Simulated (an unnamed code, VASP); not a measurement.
**GaH9C3 (trimethylgallium) in two plane-wave programs**

Aim: how closely do two programs agree when they are given the same cell, functional and k mesh? The cell is taken from a series of runs on this material, whose earlier steps may have relaxed, scaled, displaced or heated it; both programs get it as it stands.

Program: the unnamed code. Level of theory: plane waves, with VASP 6.6.1 beside it; HSE06 with D3(BJ). Results are calculated unless marked as measured.

## 1. The structure

The cell holds 13 atoms: 1 Ga, 3 C and 9 H. Cell: a = 15.000 Å, b = 15.300 Å, c = 15.600 Å, α = 90.0°, β = 90.0°, γ = 90.0°. As first built, before any earlier steps moved the atoms or strained the cell (in the runner's words): one molecule of trimethylgallium in a box of 15 x 15.3 x 15.6 A, bonds from typed starting values, eased by MACE. Vacuum lies along a, b and c.

## 2. The unnamed code: single point, HSE06 with D3(BJ)

The unnamed code runs on its default PAW (the set named soft_2) files.

A single point takes one fixed geometry, so differences don't come from the geometry; what else differs is listed under the comparison.

The input, input.yaml:

```yaml
crystal:
  lattice:
    - [15.0, 0.0, 0.0]
    - [0.0, 15.3, 0.0]
    - [0.0, 0.0, 15.6]
  atoms:
    - { symbol: Ga, position: [0.50717, 0.50014, 0.50903] }
    - { symbol: C, position: [0.5083, 0.49975, 0.38223] }
    - { symbol: H, position: [0.57335, 0.48112, 0.35581] }
    - { symbol: H, position: [0.457, 0.4557, 0.35658] }
    - { symbol: H, position: [0.49237, 0.56581, 0.35885] }
    - { symbol: C, position: [0.62106, 0.5001, 0.57287] }
    - { symbol: H, position: [0.61159, 0.49953, 0.64257] }
    - { symbol: H, position: [0.66124, 0.4429, 0.55474] }
    - { symbol: H, position: [0.66037, 0.5582, 0.5557] }
    - { symbol: C, position: [0.39238, 0.5006, 0.57134] }
    - { symbol: H, position: [0.33618, 0.51954, 0.53036] }
    - { symbol: H, position: [0.37902, 0.43442, 0.59589] }
    - { symbol: H, position: [0.39489, 0.54433, 0.62713] }
kpoints:
  mp_grid: { grid: [1, 1, 1] }
hamiltonian:
  xc: hse06
  dispersion: d3bj
scf:
  occupations: { method: fermi_dirac, width: 0.01 }
output:
  forces: true
```

Launch:

```console
$ dft run input.yaml --threads 4 --pin off --max-ram 8192MiB --backend cpu --events-out ev --progress --plain --runs-dir out
```

Numbers of over 12 decimals in the logs are rounded to 6 here.

What it wrote:

```text
Engine: dft, x86_64-unknown-linux-gnu
Pseudopotentials: kind: paw
Pseudopotential: Ga, paw, valence charge 13, recommended cutoff 420 eV (normal), Ga.paw
Pseudopotential: C, paw, valence charge 4, recommended cutoff 420 eV (normal), C.paw
Pseudopotential: H, paw, valence charge 1, recommended cutoff 420 eV (normal), H.paw
Functional definition: HSE06
  parameter a = 0.25
  parameter omega = 0.11/bohr
  exchange = pbe_x - a*pbe_x_sr(omega) + a*exact_x_sr(omega)
  correlation = pbe_c
Crystal: 13 atoms, lattice volume = 3580.200 Å³
Basis set: ecut = 420 eV, 69957 PW (Γ), exchange–correlation on 216×216×216 points (8 copies of the dense FFT grid, shifted against one another)
Bands: 30, of which v1, the nominal top of the filled ones, is band 17 counted from 1 (16 counted from 0)
Symmetry: 1 space group operations
Space group: P1 (ITA 1), of the structure as read, at distance tolerance 1.5e-4 Å
k-points: 1
Non-local potential: Ga, projectors of the file, l = 0: 2, l = 1: 2, l = 2: 3, l = 3: 1
Non-local potential: C, projectors of the file, l = 0: 2, l = 1: 2, l = 2: 1
Non-local potential: H, projectors of the file, l = 0: 2, l = 1: 1
PAW form: soft (Blöchl's): semilocal exchange-correlation on the pseudo side does not see the compensation charge
PAW frozen core: Ga, regenerated for the run's functional, and the local potential with it (the file was generated under x = pbe(κ = 0.804, μ = 0.219515), c = pbe(β = 0.066725))
PAW frozen core: C, regenerated for the run's functional, and the local potential with it (the file was generated under x = pbe(κ = 0.804, μ = 0.219515), c = pbe(β = 0.066725))
PAW one-centre angular grid: Ga, 590 points (default); XC on 64 Gauss nodes
PAW one-centre angular grid: C, 110 points (default); XC on 64 Gauss nodes
PAW one-centre angular grid: H, 110 points (default); XC on 64 Gauss nodes
Initial density: superposition of atomic densities (neutral atoms: chi_scale 0, normalization atom), corrected by the library's trained network
Initial wavefunctions: pseudopotential atomic-orbital guess
Functional: x = pbe(κ = 0.804, μ = 0.219515), c = pbe(β = 0.066725), warm-up for x = pbe(κ = 0.804, μ = 0.219515) + 0.25 (exact − pbe) at short range (hse, ω = 0.207870 Å⁻¹), c = pbe(β = 0.066725); HSE06 as pw.x's `hse` composes it (authors' and Libxc's form: `xc: wpbeh`)
SCF iter   1: F=—  HF=-4680.201077 eV  |F-HF|=—  |Δ(HF+E_count)|=         —  Δρ=1.16e-3  dr2=1.07e-1  ethr=1.77e-3  ⟨swp⟩=20.0  Hψ=259  notcnv=0
preconditioner: auto → none  [insulator: Δε(μ)=5.011 eV  Ē_g=9.065 eV  σ=0.010 eV  W_gap=1.00  n_scr=120 (ndim 8)  ℏωp=2.6 eV  f_vac=0.885  D(μ)=0.00/eV (n_scr^D=0)]
SCF iter   2: F=—  HF=-4680.189436 eV  |F-HF|=—  |Δ(HF+E_count)|=   1.16e-2  Δρ=6.30e-4  dr2=1.65e-2  ethr=3.16e-4  ⟨swp⟩=8.0  Hψ=119  notcnv=0  defer=2
SCF iter   3: F=—  HF=-4680.194041 eV  |F-HF|=—  |Δ(HF+E_count)|=   4.61e-3  Δρ=1.76e-4  dr2=2.41e-3  ethr=4.85e-5  ⟨swp⟩=8.0  Hψ=117  notcnv=0  defer=2
SCF iter   4: F=-4680.198323 eV  HF=-4680.197042 eV  |F-HF|=1.28e-3  |Δ(HF+E_count)|=   3.00e-3  Δρ=8.67e-5  dr2=4.94e-4  ethr=7.10e-6  ⟨swp⟩=3.0  Hψ=73  notcnv=0  defer=13
SCF 1 stopped early in 4 iterations: F = -4680.198323 eV  dr2 = 4.94e-4
  greatest PAW one-centre occupation: 0.995 electrons in one spin orbital (limit 2), on the Ga atom at site 0 (counted from 0), in its partial waves of l = 2
Initial density: handed on by an earlier stage of this run
Initial wavefunctions: those handed on with the density
Functional: x = pbe(κ = 0.804, μ = 0.219515) + 0.25 (exact − pbe) at short range (hse, ω = 0.207870 Å⁻¹), c = pbe(β = 0.066725); HSE06 as pw.x's `hse` composes it (authors' and Libxc's form: `xc: wpbeh`)
Exchange kernel: α = 0.2500, screened, ω = 0.2079 Å⁻¹, Wigner–Seitz truncation, v(0) = 1030.0837 eV·Å³, q-mesh 1×1×1, nearest image of the exchange supercell L = 15.00 Å, pair-density grid 72×72×75, without the augmentation charges, whose exchange is taken in its separable form (sized by the pseudopotential files, 108×108×108 at the most)
Frozen-core exchange: fock
SCF iter   1: F=—  HF=-4681.130152 eV  |F-HF|=—  |Δ(HF+E_count)|=         —  Δρ=1.51e-3  dr2=3.92e-2  ethr=1.45e-5  ⟨swp⟩=20.0  Hψ=230  notcnv=2
preconditioner: auto → none  [insulator: Δε(μ)=6.117 eV  Ē_g=10.048 eV  σ=0.010 eV  W_gap=1.00  n_scr=120 (ndim 8)  ℏωp=2.6 eV  f_vac=0.926  D(μ)=0.00/eV (n_scr^D=0)]
SCF iter   2: F=—  HF=-4681.113260 eV  |F-HF|=—  |Δ(HF+E_count)|=   1.69e-2  Δρ=3.49e-4  dr2=3.60e-3  ethr=1.45e-5  ⟨swp⟩=5.0  Hψ=125  notcnv=0  defer=13
SCF iter   3: F=—  HF=-4681.120658 eV  |F-HF|=—  |Δ(HF+E_count)|=   7.40e-3  Δρ=3.43e-4  dr2=1.70e-3  ethr=8.70e-6  ⟨swp⟩=9.0  Hψ=159  notcnv=0  defer=8
SCF iter   4: F=—  HF=-4681.120336 eV  |F-HF|=—  |Δ(HF+E_count)|=   3.22e-4  Δρ=1.22e-4  dr2=2.47e-4  ethr=4.87e-6  ⟨swp⟩=4.0  Hψ=75  notcnv=0  defer=8
iter 5 solved again at ethr=4.02e-8 eV; its pass at ethr=5.90e-7 eV (dr2=1.37e-5 eV) is discarded
SCF iter   5: F=—  HF=-4681.121049 eV  |F-HF|=—  |Δ(HF+E_count)|=   7.13e-4  Δρ=1.94e-5  dr2=2.49e-5  ethr=4.02e-8  ⟨swp⟩=5.0  Hψ=217  notcnv=0  defer=8
SCF iter   6: F=—  HF=-4681.121243 eV  |F-HF|=—  |Δ(HF+E_count)|=   1.93e-4  Δρ=2.69e-5  dr2=2.03e-5  ethr=4.02e-8  ⟨swp⟩=7.0  Hψ=143  notcnv=0  defer=10
SCF iter   7: F=-4681.121232 eV  HF=-4681.121231 eV  |F-HF|=9.68e-7  |Δ(HF+E_count)|=   1.18e-5  Δρ=3.47e-6  dr2=3.53e-7  ethr=4.02e-8  ⟨swp⟩=6.0  Hψ=111  notcnv=0  defer=6
SCF 2 stopped early in 7 iterations: F = -4681.121232 eV  dr2 = 3.53e-7
  Residual-converged pass: ⟨swp⟩=4.0  Hψ=61  notcnv=0  max |occ|·‖R‖ = 5.9e-6 eV (tolerance 6.7e-6 eV)  dr2=3.50e-7  dr2_onsite=5.98e-8  max |Δocc| = 0.0e0
hybrid outer 1: dexx = +9.648e-3 eV, tail = 1.51e-5 eV
Exchange kernel: α = 0.2500, screened, ω = 0.2079 Å⁻¹, Wigner–Seitz truncation, v(0) = 1030.0837 eV·Å³, q-mesh 1×1×1, nearest image of the exchange supercell L = 15.00 Å, pair-density grid 72×72×75, without the augmentation charges, whose exchange is taken in its separable form (sized by the pseudopotential files, 108×108×108 at the most)
Frozen-core exchange: fock
SCF iter   1: F=—  HF=-4681.121123 eV  |F-HF|=—  |Δ(HF+E_count)|=         —  Δρ=3.54e-6  dr2=4.60e-7  ethr=2.21e-7  ⟨swp⟩=19.0  Hψ=182  notcnv=0
preconditioner: auto → none  [insulator: Δε(μ)=6.111 eV  Ē_g=10.062 eV  σ=0.010 eV  W_gap=1.00  n_scr=120 (ndim 8)  ℏωp=2.6 eV  f_vac=0.929  D(μ)=0.00/eV (n_scr^D=0)]
SCF iter   2: F=—  HF=-4681.121123 eV  |F-HF|=—  |Δ(HF+E_count)|=   1.26e-7  Δρ=1.66e-6  dr2=8.23e-8  ethr=1.25e-9  ⟨swp⟩=7.0  Hψ=129  notcnv=0  defer=5
SCF iter   3: F=-4681.121124 eV  HF=-4681.121124 eV  |F-HF|=3.48e-9  |Δ(HF+E_count)|=   3.04e-7  Δρ=4.93e-7  dr2=5.92e-9  ethr=1.58e-10  ⟨swp⟩=8.0  Hψ=124  notcnv=0  defer=2
SCF 3 converged in 3 iterations: F = -4681.121124 eV  dr2 = 5.92e-9
  Residual-converged pass: ⟨swp⟩=4.0  Hψ=66  notcnv=0  max |occ|·‖R‖ = 5.9e-7 eV (tolerance 1.1e-6 eV)  dr2=6.01e-9  dr2_onsite=1.26e-9  max |Δocc| = 0.0e0
hybrid outer 2: dexx = +2.931e-7 eV, tail = 1.71e-8 eV, Δε = 2.03e-3 eV (about 9.07e-5 eV left of the loop's levels), ΔF = 5.95e-3 eV/Å (tail 6.23e-4)
hybrid SCF converged: 2 outer / 10 inner (+4 warm-up), last move |dexx| = 2.93e-7 eV, tail = 1.71e-8 eV
Stability not checked: this state was not tested for a lower state beside it, because the functional holds exact exchange (a hybrid, or Hartree-Fock), whose exchange loop this test does not read (fock_operator; see scf.lower_state_search)
Free energy (F): -4681.121124 eV
Frozen-core exchange: fock
Harris-Foulkes:  -4681.121124 eV  (|F-HF|=3.48e-9)
Internal energy: -4681.121124 eV  (E = F + TS)
E sigma→0 (E₀):  -4681.121124 eV
Fermi energy:    -3.762511 eV
--- Per-component energies (eV) ---
  E_band       = -491.089191
  E_kinetic    = 509.434186
  E_local      = -8333.634559  (includes V_loc(G=0)·N_el)
  E_nonlocal   = 519.477046
  E_hartree    = 3828.173307
  E_xc         = -237.641837
  E_vxc        = -272.667855  (∫ρ·V_xc dr)
  E_exx        = -91.986955  (= α·E_x^exact, valence–valence)
  E_paw        = -2257.234514  (= ΣΔE_a)
  E_vpaw       = -386.059999  (= ΣTr[D̂ρ^β])
  E_aug_tail   = -0.012214  (compensation charges beyond the density's cutoff)
  E_ewald      = 1382.395246
  E_disp       = -0.151417  (pairwise vdW)
  E_core_change = 0.060591  (= ΣΔE_core)
  E_smearing   = -0.000000  (= −TS)
  E_closure    = -0.000003  (closes the sum)
  Σ components = -4681.121124   (vs F -4681.121124, Δ=0.00e0)
--- Forces (eV/Å), atoms counted from 1 ---
  atom   1  Ga    -0.00062576    -0.00222835    -0.00623972
  atom   2  C     -0.00895018     0.01574319    -0.03558219
  atom   3  H     -0.21386406     0.05892280     0.08091764
  atom   4  H      0.16853275     0.13897867     0.07698284
  atom   5  H      0.05166906    -0.21029110     0.06703368
  atom   6  C      0.04813599    -0.00145766     0.00752801
  atom   7  H      0.03846198     0.00187326    -0.23145196
  atom   8  H     -0.12495641     0.18245040     0.06721994
  atom   9  H     -0.11993302    -0.18287443     0.06341521
  atom  10  C     -0.03456480    -0.01313429     0.03566953
  atom  11  H      0.17729145    -0.05983166     0.14288249
  atom  12  H      0.03564091     0.21222665    -0.07925702
  atom  13  H     -0.01683305    -0.14037828    -0.18912177
  max |Σ_I F_I| component: 4.87e-6 eV/Å
--- Band table (eV) ---
  k-point 0: bands = [... 13 lower, -10.0860, -10.0019, -6.8240, -6.8208, -0.7097]
  guard bands above this table: 12 of the run's 30 bands. The solve was not asked for them (output.publish_guard_bands: true or output.eigenvalues: true publishes all)
```

Run time: 31 s. Hardware: 4 threads of Intel Xeon at 2.70GHz, shared host; peak memory 3.3 GiB.

## 3. VASP: single point, HSE06 with D3(BJ)

The same cell, functional, mesh and smearing now go to VASP, with its own data sets.

Lines of VASP's logs that name or quote its potential files are left out.

The run reads the wave functions of an earlier VASP run, which isn't shown here.

The input, INCAR:

```
SYSTEM = GaH9C3
PREC = Accurate
ENCUT = 970
EDIFF = 1E-06
NELM = 100
ISMEAR = -1
SIGMA = 0.01
LREAL = .FALSE.
ALGO = Normal
LHFCALC = .TRUE.
AEXX = 0.25
GGA = PE
HFSCREEN = 0.208
IVDW = 12
VDW_S6 = 1
VDW_S8 = 2.31
VDW_A1 = 0.383
VDW_A2 = 5.685
LASPH = .TRUE.
NBANDS = 30
PRECFOCK = Fast
LORBIT = 11
LWAVE = .FALSE.
LCHARG = .FALSE.
ISIF = 2
```

The input, POSCAR:

```
GaH9C3
1.0
   15.0000000000      0.0000000000      0.0000000000
    0.0000000000     15.3000000000      0.0000000000
    0.0000000000      0.0000000000     15.6000000000
Ga C H
1 3 9
Direct
    0.5071700000      0.5001400000      0.5090300000
    0.5083000000      0.4997500000      0.3822300000
    0.6210600000      0.5001000000      0.5728700000
    0.3923800000      0.5006000000      0.5713400000
    0.5733500000      0.4811200000      0.3558100000
    0.4570000000      0.4557000000      0.3565800000
    0.4923700000      0.5658100000      0.3588500000
    0.6115900000      0.4995300000      0.6425700000
    0.6612400000      0.4429000000      0.5547400000
    0.6603700000      0.5582000000      0.5557000000
    0.3361800000      0.5195400000      0.5303600000
    0.3790200000      0.4344200000      0.5958900000
    0.3948900000      0.5443300000      0.6271300000
```

The input, KPOINTS:

```
Automatic mesh
0
Gamma
1 1 1
0 0 0
```

The projector-augmented-wave data sets are Ga_h, C_h and H_h (PBE family, release 64).

Launch:

```console
$ export OMP_NUM_THREADS=3
$ mpirun -np 1 vasp_gam
```

What it wrote:

```text
[banner, memory and clock lines left out]
running    1 mpi-ranks, on    1 nodes
 distrk:  each k-point on    1 cores,    1 groups
 distr:  one band on    1 cores,    1 groups
 Offloading initialized ...    1 GPUs detected
 POSCAR found type information on POSCAR GaC H
 POSCAR found :  3 types and      13 ions
 LDA part: xc-table for (Slater+PW92), standard interpolation
 found WAVECAR, reading the header
 POSCAR, INCAR and KPOINTS ok, starting setup
 FFT: planning ... GRIDC
 FFT: planning ... GRID_SOFT
 FFT: planning ... GRID
 reading WAVECAR
 the WAVECAR file was read successfully
 initial charge from wavefunction
 entering main loop
       N       E                     dE             d eps       ncg     rms          rms(c)
DAV:   1    -0.713760222612E+02   -0.71376E+02   -0.12386E+00    82   0.172E+01    0.167E+00
DAV:   2    -0.713718162059E+02    0.42061E-02   -0.12054E-01    80   0.489E+00    0.122E+00
DAV:   3    -0.713703263199E+02    0.14899E-02   -0.17536E-02    98   0.166E+00    0.969E-01
DAV:   4    -0.713700449243E+02    0.28140E-03   -0.10826E-03    80   0.257E-01    0.630E-01
DAV:   5    -0.713699348803E+02    0.11004E-03   -0.27895E-04    90   0.111E-01    0.436E-01
DAV:   6    -0.713699198916E+02    0.14989E-04   -0.76449E-05    88   0.490E-02    0.291E-01
DAV:   7    -0.713699286092E+02   -0.87176E-05   -0.17962E-05    90   0.225E-02    0.191E-01
DAV:   8    -0.713699445012E+02   -0.15892E-04   -0.62383E-06    88   0.126E-02    0.124E-01
DAV:   9    -0.713699622218E+02   -0.17721E-04   -0.26660E-06    66   0.810E-03    0.805E-02
DAV:  10    -0.713699795813E+02   -0.17360E-04   -0.17177E-06    80   0.570E-03    0.528E-02
DAV:  11    -0.713699956326E+02   -0.16051E-04   -0.63931E-07    44   0.392E-03    0.325E-02
DAV:  12    -0.713700100756E+02   -0.14443E-04   -0.79856E-07    66   0.328E-03    0.228E-02
DAV:  13    -0.713700228626E+02   -0.12787E-04   -0.27824E-07    44   0.214E-03    0.144E-02
DAV:  14    -0.713700340507E+02   -0.11188E-04   -0.24782E-07    44   0.203E-03    0.927E-03
[...]
DAV:  38    -0.713701382615E+02   -0.16953E-05   -0.33088E-09    58   0.256E-04    0.194E-04
DAV:  39    -0.713701398353E+02   -0.15738E-05   -0.31348E-09    58   0.230E-04    0.181E-04
DAV:  40    -0.713701412944E+02   -0.14591E-05   -0.27397E-09    58   0.231E-04    0.169E-04
DAV:  41    -0.713701426451E+02   -0.13507E-05   -0.25918E-09    58   0.207E-04    0.159E-04
DAV:  42    -0.713701438931E+02   -0.12481E-05   -0.22625E-09    58   0.208E-04    0.149E-04
DAV:  43    -0.713701450457E+02   -0.11525E-05   -0.21309E-09    58   0.187E-04    0.139E-04
DAV:  44    -0.713701461094E+02   -0.10637E-05   -0.18698E-09    58   0.186E-04    0.131E-04
DAV:  45    -0.713701470907E+02   -0.98128E-06   -0.17526E-09    58   0.168E-04
   1 F= -.71521561E+02 E0= -.71521561E+02  d E =-.975443E-12
```

[end of part 1 of 2]

[Lines on the potential files, build, host, timing and source positions are cut from VASP's logs without a mark.]

[Logs are printed without paths, hosts, clocks, repeated set-up lines and the standing remarks that a program may print on its own settings, such as how far it seeks lower states.]

[Hosts, paths, dates, database ids (printed as entryN), source tags and the programs' standing remarks are cut or masked in the printed files.]

[VASP runs that did not converge can be left out without a line of their own.]
